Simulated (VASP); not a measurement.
Input:

```yaml
crystal:
  lattice:
    - [0.00000, 2.20530, 2.20530]
    - [2.20530, 0.00000, 2.20530]
    - [2.20530, 2.20530, 0.00000]
  atoms:
    - { symbol: Nb, position: [0.00000, 0.00000, 0.00000] }
    - { symbol: N, position: [0.50000, 0.50000, 0.50000] }
```

Method: r2SCAN meta-GGA with spin-orbit coupling, VASP's PBE PAW potentials (set 64) (plane waves; VASP). Numerical set-up: 520 eV cut-off, 13×13×13 Γ-centred mesh, Gaussian smearing of 0.050 eV, potentials Nb_sv N.

**Question.** Estimate the energy per atom (σ→0), band gap (over mesh and band path) with the smallest direct gap where there is one.

**Answer.** 
```json
{
  "band gap (over mesh and band path)": "none (metal, semimetal or under 0.01 eV)",
  "energy per atom (σ→0)": "-18.170 eV/atom"
}
```

The absolute energy has meaning only against runs of the same code, potentials and settings.

The compound is NbN in the rock salt structure, the cubic δ form, which competes with hexagonal ones. It was relaxed first. VASP warned that the highest band is occupied, so more bands are needed.
